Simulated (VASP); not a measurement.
# In4Pt (P1) in VASP: single point with r2SCAN

Aim: the single point of In4Pt with r2SCAN.

Program: VASP 6.6.1. These are calculated values, not measurements. Logs are shortened: lines on timing, memory, paths and dates and some standing lists are left out, and cuts for length are marked.

**1. Starting point**

The typed cell holds 10 atoms: a = 6.396 Å, b = 6.431 Å, c = 5.590 Å, α = 88.84°, β = 89.33°, γ = 90.10°.

The cell was built by a generator and needn't be a form met in nature.

**2. Single point, r2SCAN**

Input file POSCAR:

```
In4Pt
1.0
    6.3961043500     -0.0058035800      0.0368572400
   -0.0058035800      6.4303102900      0.0639429300
    0.0330635600      0.0573614900      5.5895017900
In Pt
8 2
Direct
    0.1619860000      0.6214300000      0.2911550000
    0.3266920000      0.1227120000      0.2166220000
    0.8190030000      0.2795570000      0.2169440000
    0.7179890000      0.8118180000      0.2379040000
    0.1661970000      0.3460240000      0.7311650000
    0.3331290000      0.8293080000      0.7735980000
    0.8319420000      0.6960630000      0.7855380000
    0.6585070000      0.1833200000      0.7783130000
    0.0081310000      0.0130580000      0.9957900000
    0.4444490000      0.4762940000      0.9818130000
```

Input file INCAR.step1:

```
ALGO     = Normal         # electronic algorithm
EDIFF    = 1E-4           # SCF threshold, eV
ENCUT    = 520            # plane-wave cutoff, eV
GGA      = PE             # functional
ISMEAR   = -1             # smearing method
LASPH    = True           # aspherical terms in the spheres
LCHARG   = False          # write CHGCAR
LREAL    = False          # projectors in reciprocal space
LWAVE    = True           # write WAVECAR
NBANDS   = 73             # bands
NELM     = 100            # most SCF steps
PREC     = Accurate       # precision mode
SIGMA    = 0.0315         # smearing width, eV
```

Input file INCAR.step2:

```
ALGO     = Normal         # electronic algorithm
EDIFF    = 1E-6           # SCF threshold, eV
ENCUT    = 520            # plane-wave cutoff, eV
ISIF     = 2              # what is computed and relaxed
ISMEAR   = -1             # smearing method
ISTART   = 1            
LASPH    = True           # aspherical terms in the spheres
LCHARG   = False          # write CHGCAR
LMIXTAU  = True         
LREAL    = False          # projectors in reciprocal space
LWAVE    = False          # write WAVECAR
METAGGA  = R2SCAN         # meta-GGA
NBANDS   = 73             # bands
NELM     = 100            # most SCF steps
PREC     = Accurate       # precision mode
SIGMA    = 0.0315         # smearing width, eV
```

Input file KPOINTS:

```
Automatic mesh
0
Gamma
  3 3 3
  0.5 0 0.5
```

Potentials or basis: VASP PAW PBE potentials, release 64 (In_d, Pt).

On the command line:

```sh
$ cat potpaw_PBE.64/In_d/POTCAR potpaw_PBE.64/Pt/POTCAR > POTCAR
$ cp INCAR.step1 INCAR
$ mpirun -np 1 vasp_std > vasp.out
$ cp INCAR.step2 INCAR
$ mpirun -np 1 vasp_std > vasp.out
```

OUTCAR:

```text
EDIFF = 1E-6
   ENCUT = 520
   ISIF = 2
   ISMEAR = -1
   ISTART = 1
   LASPH = True
   LREAL = False
   METAGGA = R2SCAN
   NELM = 100
   PREC = Accurate

 ion  position               nearest neighbor table
   1  0.162  0.621  0.291-  10 2.67   5 3.00   4 3.11   3 3.14   9 3.15   6 3.24   6 3.33   2 3.41
                             2 3.41   7 3.50   7 3.57   5 3.63   4 3.77
   2  0.327  0.123  0.217-   9 2.50  10 2.70   6 3.14   4 3.21   5 3.22   8 3.24   3 3.30   5 3.39
                             3 3.40   1 3.41   1 3.41   6 3.61   8 3.84
   3  0.819  0.280  0.217-   9 2.45   8 2.75  10 3.01   4 3.07   1 3.14   2 3.30   8 3.34   2 3.40
                             4 3.49   5 3.51   7 3.57   5 3.68
   4  0.718  0.812  0.238-   9 2.61   7 2.74   3 3.07   1 3.11  10 3.15   2 3.21   7 3.23   3 3.49
                             8 3.50   6 3.60   1 3.77   6 3.86   8 3.90
   5  0.166  0.346  0.731-  10 2.44   9 2.76   1 3.00   7 3.12   2 3.22   6 3.30   8 3.33   2 3.39
                             8 3.42   6 3.50   3 3.51   1 3.63   3 3.68
   6  0.333  0.829  0.774-  10 2.63   9 2.70   8 3.08   2 3.14   1 3.24   5 3.30   7 3.31   7 3.32
                             1 3.33   5 3.50   4 3.60   2 3.61   4 3.86
   7  0.832  0.696  0.786-   9 2.63   4 2.74  10 3.03   5 3.12   4 3.23   6 3.31   6 3.32   8 3.33
                             8 3.48   1 3.50   3 3.57   1 3.57
   8  0.659  0.183  0.778-  10 2.60   3 2.75   9 2.77   6 3.08   2 3.24   7 3.33   5 3.33   3 3.34
                             5 3.42   7 3.48   4 3.50   2 3.84   4 3.90
   9  0.008  0.013  0.996-   3 2.45   2 2.50   4 2.61   7 2.63   6 2.70   5 2.76   8 2.77   1 3.15

  10  0.444  0.476  0.982-   5 2.44   8 2.60   6 2.63   1 2.67   2 2.70   3 3.01   7 3.03   4 3.15

  LATTYP: Found a triclinic cell.
 ALAT       =     8.6053509768
 B/A-ratio  =     0.6495834875
 C/A-ratio  =     1.0549162871
 COS(alpha) =     0.0060875542
 COS(beta)  =     0.5342381518
 COS(gamma) =     0.6646775447

  Lattice vectors:

 A1 = (  -0.0272599800,  -6.4876717800,  -5.6534447200)
 A2 = (  -0.0330635600,  -0.0573614900,  -5.5895017900)
 A3 = (   6.4019079300,  -6.4361138700,  -0.0270856900)

Analysis of symmetry for initial positions (statically):
=====================================================================
 Subroutine PRICEL returns:
 Original cell was already a primitive cell.

 Routine SETGRP: Setting up the symmetry group for a
 triclinic supercell.

 Subroutine GETGRP returns: Found  1 space group operations
 (whereof  1 operations were pure point group operations)
 out of a pool of  2 trial point group operations.

The static configuration has the point symmetry C_1 .

Analysis of symmetry for dynamics (positions and initial velocities):
=====================================================================
 Subroutine PRICEL returns:
 Original cell was already a primitive cell.

 Routine SETGRP: Setting up the symmetry group for a
 triclinic supercell.

 Subroutine GETGRP returns: Found  1 space group operations
 (whereof  1 operations were pure point group operations)
 out of a pool of  2 trial point group operations.

The dynamic configuration has the point symmetry C_1 .

 Subroutine INISYM returns: Found  1 space group operations
 (whereof  1 operations are pure point group operations),
 and found     1 'primitive' translations

----------------------------------------------------------------------------------------

                                     Primitive cell

  volume of cell :     229.8588

  direct lattice vectors                    reciprocal lattice vectors
     6.396104350 -0.005803580  0.036857240     0.156350641  0.000150324 -0.000926403
    -0.005803580  6.430310290  0.063942930     0.000150324  0.155529507 -0.001596989
     0.033063560  0.057361490  5.589501790    -0.001032698 -0.001780222  0.178931200

  length of vectors
     6.396213176  6.430630825  5.589893899     0.156353458  0.155537778  0.178943035

  position of ions in fractional coordinates (direct lattice)
     0.161986000  0.621430000  0.291155000
     0.326692000  0.122712000  0.216622000
     0.819003000  0.279557000  0.216944000
     0.717989000  0.811818000  0.237904000
     0.166197000  0.346024000  0.731165000
[... 30 lines left out ...]
     0.052116880  0.000050108 -0.000308801     0.333333333 -0.000000000  0.000000000
     0.000050108  0.051843169 -0.000532330     0.000000000  0.333333333 -0.000000000
    -0.000344233 -0.000593407  0.059643733     0.000000000 -0.000000000  0.333333333

  Length of vectors
     0.052117819  0.051845926  0.059647678

  Shift w.r.t. Gamma in fractional coordinates (k-lattice)
     0.500000000  0.000000000  0.500000000

 Subroutine IBZKPT returns following result:
 ===========================================

 Found     14 irreducible k-points:

 Following reciprocal coordinates:
            Coordinates               Weight
  0.166667 -0.000000  0.166667      2.000000
  0.500000  0.000000  0.166667      2.000000
 -0.166667  0.000000  0.166667      2.000000
  0.166667  0.333333  0.166667      2.000000
  0.500000  0.333333  0.166667      2.000000
 -0.166667  0.333333  0.166667      2.000000
  0.166667 -0.333333  0.166667      2.000000
  0.500000 -0.333333  0.166667      2.000000
 -0.166667 -0.333333  0.166667      2.000000
  0.166667 -0.000000  0.500000      2.000000
  0.500000  0.000000  0.500000      1.000000
  0.166667  0.333333  0.500000      2.000000
  0.500000  0.333333  0.500000      2.000000
 -0.166667  0.333333  0.500000      2.000000
   k-points           NKPTS =     14   k-points in BZ     NKDIM =     14   number of bands    NBANDS=     73
   number of dos      NEDOS =    301   number of ions     NIONS =     10
   total plane-waves  NPLWV =  96768
   dimension x,y,z NGX =    48 NGY =   48 NGZ =   42
   dimension x,y,z NGXF=    96 NGYF=   96 NGZF=   84
   ions per type =               8   2
   NGX,Y,Z   is equivalent  to a cutoff of  12.48, 12.41, 12.49 a.u.
   NGXF,Y,Z  is equivalent  to a cutoff of  24.95, 24.82, 24.98 a.u.
 SYSTEM =  unknown system
   PREC   = accura    normal or accurate (medium, high low for compatibility)
   ISTART =      1    job   : 0-new  1-cont  2-samecut
   ICHARG =      0    charge: 1-file 2-atom 10-const
   ISPIN  =      1    spin polarized calculation?
   LNONCOLLINEAR =      F non collinear calculations
   LSORBIT =      F    spin-orbit coupling
   LASPH  =      T    aspherical Exc in radial PAW
   ENCUT  =  520.0 eV  38.22 Ry    6.18 a.u.  11.89 11.96 10.39*2*pi/ulx,y,z
   NELM   =    100;   NELMIN=  2; NELMDL=  0     # of ELM steps
   EDIFF  = 0.1E-05   stopping-criterion for ELM
   LREAL  =      F    real-space projection
   EDIFFG = 0.1E-04   stopping-criterion for IOM
   NSW    =      0    number of steps for IOM
   IBRION =     -1    ionic relax: 0-MD 1-quasi-New 2-CG
   NFREE  =      0    steps in history (QN), initial steepest desc. (CG)
   ISIF   =      2    stress and relaxation
   ISYM   =      2    0-nonsym 1-usesym 2-fastsym
   POTIM  = 0.5000    time-step for ionic-motion
   TEBEG  =    0.0;   TEEND  =   0.0 temperature during run
   PSTRESS=    0.0 pullay stress
   NELECT =     124.0000    total number of electrons
   NUPDOWN=      -1.0000    fix difference up-down
   EMIN   =  10.00;   EMAX   =-10.00  energy-range for DOS
   EFERMI =   0.00;   METHOD = LEGACY
   ISMEAR =    -1;   SIGMA  =   0.03  broadening in eV -4-tet -1-fermi 0-gaus
   EFERMI_NEDOS =   21; number of points for ismear=-14 and -15
   IALGO  =     38    algorithm
   IMIX   =      4    mixing-type and parameters
     AMIX     =   0.40;   BMIX     =  1.00
     AMIX_MAG =   1.60;   BMIX_MAG =  1.00
  volume/ion in A,a.u.               =      22.99       155.12
  Fermi-wavevector in a.u.,A,eV,Ry     =   1.332688  2.518415 24.164715  1.776056
  Thomas-Fermi vector in A             =   2.461603
   LORBIT       =      0    0 simple, 1 ext, 2 COOP (PROOUT), +10 PAW based schemes
   METAGGA = R2SCAN    functional components
   LHFCALC =     F    Hartree Fock is set to
   AEXX    =    0.0000 exact exchange contribution
   IVDW    =     0    specifies the selected vdW correction
   LEPSILON=     F    determine dielectric tensor
   LRPA    =     F    only Hartree local field effects (RPA)
 non-spin polarized calculation
  energy-cutoff  :      520.00
  volume of cell :      229.86
 maximum number of plane-waves:      6205
   NGX = 23   NGY = 23   NGZ = 21

 number of electron     124.0000011 magnetization

 Free energy of the ion-electron system (eV)
  ---------------------------------------------------
  ext. energy  EPLUGINS =         0.00000000
  ---------------------------------------------------
  free energy    TOTEN  =      -284.09244841 eV

  energy without entropy =     -284.07636244  energy(sigma->0) =     -284.08440543

 E-fermi :   8.1967     XC(G=0): -11.5980

 val. band max:        8.1263823462   @ k =  -0.1667   0.0000   0.1667
 cond. band min:       8.2008036326   @ k =   0.5000   0.3333   0.5000
 fundamental gap:      0.0744212864
 Fermi energy:         8.1967489597

 k-point     1 :       0.1667   -0.0000    0.1667
  band No.  band energies     occupation
      1      -7.3371      2.00000
      2      -7.3090      2.00000
      3      -7.2337      2.00000
      4      -7.1883      2.00000
      5      -7.1564      2.00000
      6      -7.1346      2.00000
[... 1053 lines left out ...]
     72      13.4329      0.00000
     73      13.7176      0.00000

------------------------ aborting loop because EDIFF is reached ----------------------------------------

  FORCE on cell =-STRESS in cart. coord.  units (eV):
  Direction    XX          YY          ZZ          XY          YZ          ZX
  --------------------------------------------------------------------------------------
  -------------------------------------------------------------------------------------
  Total       11.2126533     15.2447589     17.4663406     -0.1145115      7.5731604      2.6956371
  in kB       78.1552101    106.2600711    121.7450931     -0.7981763     52.7869652     18.7893160
  external PRESSURE =     102.0534581 kB  Pullay stress =       0.0000000 kB

 VOLUME and BASIS-vectors are now :
 -----------------------------------------------------------------------------
  energy-cutoff  :      520.00
  volume of cell :      229.86
      direct lattice vectors                 reciprocal lattice vectors
     6.396104350 -0.005803580  0.036857240     0.156350641  0.000150324 -0.000926403
    -0.005803580  6.430310290  0.063942930     0.000150324  0.155529507 -0.001596989
     0.033063560  0.057361490  5.589501790    -0.001032698 -0.001780222  0.178931200

 POSITION                                       TOTAL-FORCE (eV/Angst)
 -----------------------------------------------------------------------------------
      1.04210      4.01175      1.67312        -0.014253      0.438856      0.213556
      2.09601      0.79961      1.23070         1.334992      0.349353      1.941540
      5.24398      1.80533      1.26067        -1.201503      2.655323      2.817664
      4.59549      5.22972      1.40814        -1.524109     -0.874295      2.035995
      1.08518      2.26602      4.11510        -1.792023     -1.030353     -1.744898
      2.15149      5.37515      4.38933         0.245933      0.141787     -0.997856
      5.34312      4.51613      4.46594        -0.556923     -1.098912     -1.883938
      4.23655      1.21963      4.38637         0.142653     -0.591296     -2.329510
      0.08486      0.14104      5.56710         0.601426     -1.425186     -1.964088
      2.87244      3.11646      5.53468         2.763806      1.434723      1.911534
 -----------------------------------------------------------------------------------
    total drift:                                0.001645      0.000100     -0.002700

  FREE ENERGIE OF THE ION-ELECTRON SYSTEM (eV)
  ---------------------------------------------------
  free  energy   TOTEN  =      -284.0924484125 eV

  energy  without entropy=     -284.0763624390  energy(sigma->0) =     -284.08440543
```

Wall time 12 min (1 thread of Intel Xeon Platinum 8259CL at 2.50GHz (Skylake/Cascade Lake), shared host); peak memory 0.43 GiB.

Results:

```yaml
Free_energy: -284.0924 eV
Pressure: 10.2 GPa
Largest_force: 4.054 eV/Å
Band_gap_on_the_k_mesh: none (metal or under the smearing width)
```

Forces in eV/Å, atoms in the order of the input:
```
In  -0.014  0.439  0.214
In   1.335  0.349  1.942
In  -1.202  2.655  2.818
In  -1.524 -0.874  2.036
In  -1.792 -1.030 -1.745
In   0.246  0.142 -0.998
In  -0.557 -1.099 -1.884
In   0.143 -0.591 -2.330
Pt   0.601 -1.425 -1.964
Pt   2.764  1.435  1.912
```

Caveat: the k mesh is coarse (spacing up to 0.37 Å⁻¹), so the values aren't converged; the PAW data sets were made with another functional, which shifts forces and pressure a little. Spin-orbit coupling is left out, which matters for the levels of Pt.
